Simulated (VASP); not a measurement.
# Ag(110), as cut: electronic structure

Wanted: what it costs to take an electron out of Ag(110), held as cut.

Method: PBE; plane waves and PAW (Ag), in VASP 6.6.1.

Most raw output is cut from this account.

**1. Starting point**

The cell holds 7 atoms: 7 Ag. Its edges and angles: a = 4.090 Å, b = 2.892 Å, c = 26.676 Å, α = 90.0°, β = 90.0°, γ = 90.0°. Vacuum lies along c.

Structure file:

```xyz
7
Lattice="4.0900 0.0000 0.0000 0.0000 2.8921 0.0000 0.0000 0.0000 26.6762" Properties=species:S:1:pos:R:3
Ag    0.0000    0.0000    9.0000
Ag    2.0450    1.4460   10.4460
Ag    0.0000    0.0000   11.8921
Ag    2.0450    1.4460   13.3381
Ag    0.0000    0.0000   14.7841
Ag    2.0450    1.4460   16.2302
Ag    0.0000    0.0000   17.6762
```

**2. Potential and states of the slab**

A static run writes the electrostatic potential without exchange and correlation (LVHAR), which is flat in the vacuum and gives the level to count from. The dipole correction cancels the field that unlike faces would set up across the vacuum.

File INCAR:

```
SYSTEM = Ag
PREC = Normal
ENCUT = 300
EDIFF = 1E-06
NELM = 120
ISMEAR = -1
SIGMA = 0.1
LREAL = .FALSE.
ALGO = Fast
GGA = PE
NBANDS = 58
LORBIT = 11
LWAVE = .FALSE.
LCHARG = .TRUE.
IDIPOL = 3
LDIPOL = .TRUE.
DIPOL = 0.5 0.5 0.5
LVHAR = .TRUE.
LVACPOTAV = .TRUE.
LELF = .TRUE.
NEDOS = 1500
```

File POSCAR:

```
Ag
1.0
    4.0900000000      0.0000000000      0.0000000000
    0.0000000000      2.8920667351      0.0000000000
    0.0000000000      0.0000000000     26.6762002052
Ag
7
Direct
    0.0000000000      0.0000000000      0.3373793843
    0.5000000000      0.5000000000      0.3915862562
    0.0000000000      0.0000000000      0.4457931281
    0.5000000000      0.5000000000      0.5000000000
    0.0000000000      0.0000000000      0.5542068719
    0.5000000000      0.5000000000      0.6084137438
    0.0000000000      0.0000000000      0.6626206157
```

File KPOINTS:

```
Automatic mesh
0
Gamma
12 18 1
0 0 0
```

File KPOINTS_OPT:

```
Line mode
14
Line-mode
Reciprocal
  0.00000000   0.00000000   0.00000000 GAMMA
 -0.50000000   0.00000000   0.00000000 X

 -0.50000000   0.00000000   0.00000000 X
 -0.50000000  -0.50000000   0.00000000 S

 -0.50000000  -0.50000000   0.00000000 S
  0.00000000  -0.50000000   0.00000000 Y

  0.00000000  -0.50000000   0.00000000 Y
  0.00000000   0.00000000   0.00000000 GAMMA

  0.00000000   0.00000000   0.00000000 GAMMA
 -0.50000000  -0.50000000   0.00000000 S
```

Potentials, in the order of the species: Ag (PBE family, release 64).

Command:

```sh
$ mpirun -np 2 vasp_std
```

It took 3.2 min on 2 MPI ranks of AMD EPYC 9R45, shared host; peak memory 0.83 GiB; 6.5 min of CPU time.

This run has no spin polarisation. Its electron count is odd, so without a moment it is a metal by construction.

This step gave:

| Item | Value |
| --- | --- |
| electronic cycles | 22 |
| electrons | 77 |
| free energy (TOTEN) | -17.78 eV |
| energy at zero smearing | -17.75 eV |
| Fermi energy | 0.6438 eV |
| metallic | yes |
| DOS at the Fermi level | 2.055 states/eV/cell |
| dipole moment | 0, 0, 0 e·Å |
| vacuum levels | 4.768, 4.768 eV |
| work functions of the upper and lower face | 4.124, 4.124 eV |

The electronic bands at the labelled points (eV, zero at the Fermi level; # counts the bands kept):

```tsv
point	#36	#37	#38	#39	#40	#41	#42	#43
Γ	-2.91	-2.80	-2.79	-1.38	0.42	2.24	2.32	3.74
0.46 of the way	-2.96	-2.90	-2.83	-1.13	-0.23	0.77	1.13	2.49
X	-2.97	-2.94	-2.59	-2.15	-1.52	-0.71	0.09	1.05
0.46 of the way	-2.03	-1.88	-1.16	-0.80	0.05	0.78	1.96	2.14
S	0.22	0.29	1.71	1.93	3.52	3.65	3.67	3.92
0.54 of the way	-0.18	-0.16	0.77	0.77	1.94	2.05	2.87	4.52
Y	-0.37	-0.37	0.20	0.26	0.99	1.30	1.81	4.12
0.54 of the way	-2.84	-2.83	-2.47	-0.60	1.40	3.33	4.35	4.68
Γ	-2.91	-2.80	-2.79	-1.38	0.42	2.24	2.32	3.74
0.46 of the way	-2.98	-2.86	-1.75	0.02	1.39	1.98	2.44	3.75
S	0.22	0.29	1.71	1.93	3.52	3.65	3.67	3.92
```

The density of states has structure finer than the step of the table below, so its rows give means over 1 eV, whole bins alone (the curve runs from -8.40 to 7.93 eV). Peaks (eV: height): total -3.2: 25.8; Ag s -6.0: 1.17, -1.2: 0.409, 4.7: 0.639, 7.3: 0.632; Ag p -4.4: 0.462, 2.2: 0.763, 6.3: 0.703, 7.1: 0.707; Ag d -3.2: 24.5.

Means over bins of 0.067 eV. The density of states by energy, zero at the Fermi level; means over each step; values in states/eV/cell:

```tsv
energy (eV)	total	Ag s	Ag p	Ag d
-7	0.573	0.248	0.0194	0.0830
-6	11.7	0.921	0.228	8.60
-5	19.9	0.441	0.375	16.9
-4	23.2	0.279	0.359	20.8
-3	17.6	0.216	0.149	16.4
-2	1.58	0.278	0.165	0.735
-1	1.85	0.374	0.289	0.550
0	1.92	0.334	0.417	0.413
1	2.29	0.352	0.543	0.398
2	2.51	0.317	0.677	0.362
3	2.09	0.211	0.589	0.291
4	2.53	0.370	0.487	0.336
5	4.20	0.593	0.570	0.435
6	4.38	0.483	0.619	0.403
7	4.94	0.549	0.609	0.424
```

The planar average of the electrostatic potential oscillates, so the rows of the table below give means over windows of 1.45 Å about each position, cut where the curve ends. Its maxima inside the range that stand out by 2 % of the span (Å: eV): 9.7: -6.38, 11.1: -6.58, 12.6: -6.58, 14.1: -6.58, 15.6: -6.58, 17.0: -6.38. Its minima: 9.0: -9.76, 10.4: -10.3, 11.9: -10.3, 13.3: -10.3, 14.8: -10.3, 16.2: -10.3, 17.7: -9.76.

Zero at the Fermi level. Table of planar average of the electrostatic potential by height; means over each step:

height (Å), planar average of the electrostatic potential (eV) and a bar from the least value:
```
     0.72        4.1 ##############################
     2.17        4.1 ##############################
     3.62        4.1 ##############################
     5.07        4.1 ##############################
     6.52        4.0 ##############################
     7.97        0.4 #####################
     9.42       -8.1 #
    10.87       -8.4 
    12.32       -8.4 
    13.77       -8.4 
    15.22       -8.4 
    16.67       -8.3 
    18.12       -4.6 #########
    19.57        3.8 #############################
    21.02        4.1 ##############################
    22.47        4.1 ##############################
    23.92        4.1 ##############################
    25.37        4.1 ##############################
```

Density of states in the PAW spheres, an atom over height of the layer and energy from the Fermi level.

Values in states/eV, 22 rows by 7 columns, each cell a mean:
```
0.16 0.17 0.15 0.16 0.15 0.17 0.16
0.17 0.17 0.18 0.17 0.18 0.17 0.17
0.15 0.15 0.17 0.16 0.17 0.15 0.15
0.17 0.15 0.18 0.14 0.18 0.15 0.17
0.18 0.16 0.21 0.17 0.21 0.16 0.18
0.14 0.15 0.16 0.15 0.16 0.15 0.14
0.14 0.16 0.14 0.15 0.14 0.16 0.14
0.23 0.24 0.22 0.25 0.22 0.24 0.23
1.39 1.32 1.30 1.24 1.30 1.32 1.39
3.75 3.19 2.84 2.93 2.84 3.19 3.75
4.39 2.71 2.76 2.71 2.76 2.71 4.39
4.15 2.62 2.78 2.40 2.78 2.62 4.15
3.54 2.75 2.83 2.69 2.83 2.75 3.54
2.81 3.20 2.86 3.38 2.86 3.20 2.81
1.95 2.95 2.20 2.33 2.20 2.95 1.95
1.12 2.53 2.40 2.17 2.40 2.53 1.12
0.58 1.96 2.66 2.64 2.66 1.96 0.58
0.18 0.69 1.18 1.35 1.18 0.69 0.18
0.03 0.10 0.16 0.18 0.16 0.10 0.03
0.01 0.03 0.06 0.07 0.06 0.03 0.01
0.00 0.01 0.03 0.03 0.03 0.01 0.00
0.00 0.00 0.00 0.00 0.00 0.00 0.00
```
Columns: height of the layer (Å) from 9 to 17.7; rows upwards: energy from the Fermi level (eV) from -7.9 to 0.5.

Force by atom:

```tsv
atom	x (eV/Å)	y (eV/Å)	z (eV/Å)	size
Ag1	0.000	0.000	0.056	0.056
Ag2	0.000	0.000	-0.323	0.323
Ag3	0.000	0.000	-0.028	0.028
Ag4	0.000	0.000	0.000	0.000
Ag5	0.000	0.000	0.028	0.028
Ag6	0.000	0.000	0.323	0.323
Ag7	0.000	0.000	-0.056	0.056
```

ELF in the ca plane at fractional y = 0.000, with atoms of Ag within 0.2 Å of it. It is the smooth field of the valence electrons, not physical close to the nuclei.

Ten even steps from '0' (0.00) to '9' (0.40), each cell a mean:
```
22356100464451004545510145455101553222100000
12346534654455346544653464446534643213200000
11234566544445654454456544445565532218100000
21123344444444444444444444444444321132000000
32112334444444444444444444444433211142000000
53012234444444444444444444444433211190000000
81123344444444444444444444444443321112000000
11234455444444544455445444444554432111000000
11245656644456566444565654446656643213000000
12356311564463115545621255456212553229000000
32355000364550003645500045455000464231000000
```
Columns run along c (16.0 Å, from fractional 0.25 to 0.85 of the cell), rows up along a (4.1 Å). Atoms in or near the plane, at fractional coordinates: Ag at (0.34, 0.00), Ag at (0.45, 0.00), Ag at (0.55, 0.00), Ag at (0.66, 0.00).

Valence density in the ca plane at fractional y = 0.000, with atoms of Ag within 0.2 Å of it. It is the smooth field of the valence electrons, not physical close to the nuclei.

Ten steps, logarithmic in the rise over the least value, from '0' (0.0 e/Å³) to '9' (6.6 e/Å³), each cell a mean:
```
00125899853358998533589985335899852100000000
00013677642246776422467764224677631000000000
00012344332233443322334433223344321000000000
00001122222222222222222222222222110000000000
00000111222222222222222222222211100000000000
00000011222222112222221122222211000000000000
00000112222222222222222222222221100000000000
00001233322223333222233332222333210000000000
00013466532235665322356653223566421000000000
00024788743347887433478874335788742000000000
00125899853358998533589985335899852100000000
```
Columns run along c (16.0 Å, from fractional 0.25 to 0.85 of the cell), rows up along a (4.1 Å). Atoms in or near the plane, at fractional coordinates: Ag at (0.34, 0.00), Ag at (0.45, 0.00), Ag at (0.55, 0.00), Ag at (0.66, 0.00).

Electrostatic potential energy in the ca plane at fractional y = 0.000, with atoms of Ag within 0.2 Å of it. With pseudopotentials it is smooth inside the atoms' cores, unlike the true potential.

Values in eV, 6 rows by 16 columns, each cell a mean:
```
  4  -9 -50 -12 -13 -50  -8 -17 -49  -5 -22 -46  -2   4   5   5
  5   2  -6   1   1  -6   2   0  -5   2   0  -5   3   5   5   5
  5   5   4   2   2   4   2   2   4   2   3   4   5   5   5   5
  5   4   3   2   2   3   2   2   3   2   3   3   4   5   5   5
  4   0 -16  -1  -1 -16   0  -3 -16   1  -4 -14   2   5   5   5
  4 -12 -58 -16 -17 -58 -12 -22 -56  -8 -28 -54  -4   4   5   5
```
Columns run along c (16.0 Å, from fractional 0.25 to 0.85 of the cell; values clipped at the 3rd and 97th percentile), rows up along a (4.1 Å). Atoms in or near the plane, at fractional coordinates: Ag at (0.34, 0.00), Ag at (0.45, 0.00), Ag at (0.55, 0.00), Ag at (0.66, 0.00).

The map of layer states is cut here 0.5 eV above the Fermi level, so it leaves out the states above that.

The vacuum level lies 4.12 eV above the Fermi level at the upper face; both faces agree, as the slab has next to no dipole.

The program found no field-free point at its default tolerance, but its printed level agrees with the flat part of the planar average.

On this mesh the fine structure of the density of states is sampling noise, and high empty states may be cut by the number of bands.

**3. The slab in a field, field -0.05**

A field across the slab, with the atoms held, gives the electronic response: the dipole changes linearly with the field, and the energy has a linear term from the slab's own dipole and a quadratic one from its polarisability.

File INCAR:

```
SYSTEM = Ag
PREC = Normal
ENCUT = 300
EDIFF = 1E-06
NELM = 120
ISMEAR = -1
SIGMA = 0.1
LREAL = .FALSE.
ALGO = Fast
GGA = PE
NBANDS = 47
LORBIT = 11
LWAVE = .FALSE.
LCHARG = .FALSE.
KPAR = 2
IDIPOL = 3
LDIPOL = .TRUE.
DIPOL = 0.5 0.5 0.5
EFIELD = -0.05
LVHAR = .TRUE.
```

POSCAR is that of step 2.

KPOINTS is that of step 2.

Command:

```sh
$ mpirun -np 2 vasp_std
```

Wall time 1.9 min (2 MPI ranks); peak memory 0.74 GiB.

Numbers from this step:

* electronic cycles: 25
* Fermi energy: 0.6436 eV
* dipole moment: 0, 0, -0.03769 e·Å

The planar average of the electrostatic potential oscillates, so the rows of the table below give means over windows of 1.45 Å about each position, cut where the curve ends. Its maxima inside the range that stand out by 2 % of the span (Å: eV): 9.7: -6.38, 11.1: -6.58, 12.6: -6.58, 14.1: -6.58, 15.6: -6.59, 17.0: -6.38. Its minima: 9.0: -9.76, 10.4: -10.3, 11.9: -10.3, 13.3: -10.3, 14.8: -10.3, 16.2: -10.3, 17.7: -9.76.

Zero at the Fermi level. Table of planar average of the electrostatic potential by height; means over each step:

```tsv
height (Å)	planar average of the electrostatic potential (eV)
0.72	3.83
2.17	3.86
3.62	3.93
5.07	4.00
6.52	3.99
7.97	0.381
9.42	-8.07
10.87	-8.41
12.32	-8.43
13.77	-8.43
15.22	-8.43
16.67	-8.30
18.12	-4.63
19.57	3.81
21.02	4.21
22.47	4.29
23.92	4.37
25.37	4.44
```

Force by atom:

```tsv
atom	x (eV/Å)	y (eV/Å)	z (eV/Å)	size
Ag1	0.000	0.000	0.056	0.056
Ag2	0.000	0.000	-0.324	0.324
Ag3	0.000	0.000	-0.027	0.027
Ag4	0.000	0.000	-0.001	0.001
Ag5	0.000	0.000	0.030	0.030
Ag6	0.000	0.000	0.322	0.322
Ag7	0.000	0.000	-0.056	0.056
```

VASP counts the dipole in electrons times Å, so a positive number points the physical dipole along −c. A positive EFIELD is likewise a physical field along −c.

Energy at zero smearing: -17.74723 eV.

**4. The slab in a field, field 0.05**

Edit INCAR of step 3 so:

```diff
@@ -18,3 +18,3 @@
 DIPOL = 0.5 0.5 0.5
-EFIELD = -0.05
+EFIELD = 0.05
 LVHAR = .TRUE.
```

POSCAR is that of step 3.

KPOINTS is that of step 3.

Command:

```sh
$ mpirun -np 2 vasp_std
```

Elapsed: 1.9 min, on 2 MPI ranks; peak memory 0.73 GiB.

Numbers from this step:

```
dipole moment : 0, 0, 0.03769 e·Å
```

The planar average of the electrostatic potential oscillates, so the rows of the table below give means over windows of 1.45 Å about each position, cut where the curve ends. Its maxima inside the range that stand out by 2 % of the span (Å: eV): 0.4: 4.48, 9.7: -6.38, 11.1: -6.59, 12.6: -6.58, 14.1: -6.58, 15.6: -6.58, 17.0: -6.38. Its minima: 9.0: -9.76, 10.4: -10.3, 11.9: -10.3, 13.3: -10.3, 14.8: -10.3, 16.2: -10.3, 17.7: -9.76.

Zero at the Fermi level. Table of planar average of the electrostatic potential by height; means over each step:

height (Å), planar average of the electrostatic potential (eV) and a bar from the least value:
```
     0.72        4.4 ##############################
     2.17        4.4 ##############################
     3.62        4.3 ##############################
     5.07        4.2 ##############################
     6.52        4.1 #############################
     7.97        0.4 #####################
     9.42       -8.1 #
    10.87       -8.4 
    12.32       -8.4 
    13.77       -8.4 
    15.22       -8.4 
    16.67       -8.3 
    18.12       -4.6 #########
    19.57        3.7 ############################
    21.02        4.0 #############################
    22.47        4.0 #############################
    23.92        3.9 #############################
    25.37        3.8 #############################
```

Force by atom:

```tsv
atom	x (eV/Å)	y (eV/Å)	z (eV/Å)	size
Ag1	0.000	0.000	0.056	0.056
Ag2	0.000	0.000	-0.322	0.322
Ag3	0.000	0.000	-0.030	0.030
Ag4	0.000	0.000	0.001	0.001
Ag5	0.000	0.000	0.027	0.027
Ag6	0.000	0.000	0.324	0.324
Ag7	0.000	0.000	-0.056	0.056
```

Energy at zero smearing: -17.74723 eV.

**5. The slab in a field, field 0.1**

Edit INCAR of step 4 so:

```diff
@@ -18,3 +18,3 @@
 DIPOL = 0.5 0.5 0.5
-EFIELD = 0.05
+EFIELD = 0.1
 LVHAR = .TRUE.
```

POSCAR is that of step 4.

KPOINTS is that of step 4.

Command:

```sh
$ mpirun -np 2 vasp_std
```

The job ended after 1.9 min (2 MPI ranks; peak memory 0.73 GiB).

The planar average of the electrostatic potential oscillates, so the rows of the table below give means over windows of 1.45 Å about each position, cut where the curve ends. Its maxima inside the range that stand out by 2 % of the span (Å: eV): 0.4: 4.84, 9.7: -6.38, 11.1: -6.59, 12.6: -6.58, 14.1: -6.58, 15.6: -6.58, 17.0: -6.38, 20.2: 3.97. Its minima: 9.0: -9.76, 10.4: -10.3, 11.9: -10.3, 13.3: -10.3, 14.8: -10.3, 16.2: -10.3, 17.7: -9.76, 26.2: 3.42.

Zero at the Fermi level. Planar average of the electrostatic potential against height; means over each step:

```tsv
height (Å)	planar average of the electrostatic potential (eV)
0.72	4.73
2.17	4.67
3.62	4.52
5.07	4.38
6.52	4.16
7.97	0.402
9.42	-8.07
10.87	-8.41
12.32	-8.43
13.77	-8.43
15.22	-8.43
16.67	-8.30
18.12	-4.63
19.57	3.72
21.02	3.92
22.47	3.79
23.92	3.65
25.37	3.50
```

Energy at zero smearing: -17.75006 eV.

**6. Comparing the runs**

Times are for 2 MPI ranks of AMD EPYC 9R45, shared host. The runs compared:

```tsv
no.	field	pressure (GPa)	time	memory (GiB)
1	-0.05	0.5142	1.9 min	0.74
2	0.05	0.5142	1.9 min	0.73
3	0.1	0.5145	1.9 min	0.73
```

The planar average of the electrostatic potential (-0.05) oscillates, so the rows of the table below give means over windows of 1.45 Å about each position, cut where the curve ends. Its maxima inside the range that stand out by 2 % of the span (Å: eV): 9.7: -6.38, 11.1: -6.58, 12.6: -6.58, 14.1: -6.58, 15.6: -6.59, 17.0: -6.38. Its minima: 9.0: -9.76, 10.4: -10.3, 11.9: -10.3, 13.3: -10.3, 14.8: -10.3, 16.2: -10.3, 17.7: -9.76.

The runs together. Planar average of the electrostatic potential against height; means over each step:

```tsv
height (Å)	-0.05 (eV)	0.05 (eV)	0.1 (eV)
0.72	3.83	4.43	4.73
2.17	3.86	4.40	4.67
3.62	3.93	4.32	4.52
5.07	4.00	4.25	4.38
6.52	3.99	4.10	4.16
7.97	0.381	0.395	0.402
9.42	-8.07	-8.07	-8.07
10.87	-8.41	-8.41	-8.41
12.32	-8.43	-8.43	-8.43
13.77	-8.43	-8.43	-8.43
15.22	-8.43	-8.43	-8.43
16.67	-8.30	-8.30	-8.30
18.12	-4.63	-4.63	-4.63
19.57	3.81	3.75	3.72
21.02	4.21	4.02	3.92
22.47	4.29	3.96	3.79
23.92	4.37	3.89	3.65
25.37	4.44	3.81	3.50
```

**7. Putting the energies together**

This step: slab, PBE; plane waves and PAW (VASP 6.6.1).

Derived from the runs above.

This step gave:

```yaml
polarisability_per_area_of_the_slab_or_monolayer: 0.9178 Å
```

VASP counts both for electrons: a positive EFIELD is a field along -c, and a positive dipole, in electrons times A, points along -c. Field, by row:

```tsv
EFIELD (eV/Å)	dipole along z (e Å)	energy change (eV)
-0.05	-0.03769	-9.42e-4
0	0	0
0.05	0.03769	-9.42e-4
0.1	0.0754	-0.00377
```

The polarisability is the slope of the dipole against the field, as a volume for each unit of area.

**8. Slab, bad settings**

This step: PBE; plane waves and PAW (Ag) (VASP 6.6.1).

As a lesson, the run is repeated with a fault in its input.

Edit INCAR of step 5 so:

```diff
@@ -4,3 +4,3 @@
 EDIFF = 1E-06
-NELM = 120
+NELM = 56
 ISMEAR = -1
@@ -18,3 +18,4 @@
 DIPOL = 0.5 0.5 0.5
-EFIELD = 0.1
 LVHAR = .TRUE.
+LVACPOTAV = .TRUE.
+ICHARG = 12
```

POSCAR is that of step 5.

KPOINTS is that of step 5.

Command:

```sh
$ mpirun -np 2 vasp_std
```

It took 48 s on 2 MPI ranks; peak memory 0.71 GiB; 95 s of CPU time.

The fault in the input: density file missing or never updated. The run ended without an error; the comparison shows what it cost.

Against the run that it repeats, NBANDS also differs.

The two runs compared:

```tsv
quantity	this run	the run it repeats	difference
energy at zero smearing (eV)	-19.260	-17.746	-1.51
free energy (TOTEN) (eV)	-19.296	-17.780	-1.52
Fermi energy (eV)	0.5164	0.6438	-0.127
electronic cycles	9	22	-13
```

One result that differs is the energy at zero smearing, -19.3 eV against -17.7 eV.

The total energy moves by -216.3 meV an atom.

**9. Outcome**

```json
{
 "work function of the clean slab": "4.12 eV",
 "polarisability per area of the slab or monolayer": "0.918 Å"
}
```

What this shows: The work function is 4.12 eV at both faces. No atom was relaxed. The cell in the plane was kept as given and was not relaxed here.

[Lines on the potential files, build, host, timing and source positions are cut from VASP's logs without a mark.]

[Logs are printed without paths, hosts, clocks, repeated set-up lines and the standing remarks that a program may print on its own settings, such as how far it seeks lower states.]

[Hosts, paths, dates, database ids (printed as entryN), source tags and the programs' standing remarks are cut or masked in the printed files.]

[Runs that stopped without an error message from VASP are left out.]

[In band tables of VASP the shares of atoms and orbitals are scaled to a sum of 1 inside the atoms' spheres.]
